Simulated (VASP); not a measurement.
A convergence study with VASP on Rh (fcc): one setting is varied, all else stays as given below, so the limit is that of these other settings.

```
CELL_PARAMETERS angstrom
      0.00000     1.90000     1.90000
      1.90000     0.00000     1.90000
      1.90000     1.90000     0.00000
ATOMIC_POSITIONS crystal
  Rh 0.00000 0.00000 0.00000
```

Method: PBEsol GGA, VASP's PBE PAW potentials (set 64) (plane waves; VASP). The tightest run used: 550 eV cut-off, 26×26×26 Γ-centred mesh, first-order Methfessel-Paxton smearing of 0.10 eV, potentials Rh_pv.

```csv
setting,E (eV/atom),pressure (GPa),irreducible k-points
1×1×1 mesh,-13.0414,32.64,1
2×2×2 mesh,-4.3001,52.30,3
3×3×3 mesh,-6.7053,19.21,4
4×4×4 mesh,-8.5719,-11.68,8
5×5×5 mesh,-7.9814,-2.12,10
6×6×6 mesh,-8.0513,-3.20,16
8×8×8 mesh,-8.0996,-3.92,29
9×9×9 mesh,-8.1287,-4.71,35
10×10×10 mesh,-8.1430,-4.83,47
11×11×11 mesh,-8.1222,-4.32,56
```

**Question.** These are the cheaper rows. Estimate the results at 26×26×26 mesh, and how far the last row shown lies from them.

**Answer.** 
| quantity | tightest run | last row shown is off by |
|---|---|---|
| E (eV/atom) | -8.1345 | 0.0123 |
| pressure (GPa) | -4.75 | 0.43 |

The compound is Rh in the fcc structure. The cell was not relaxed at this level.
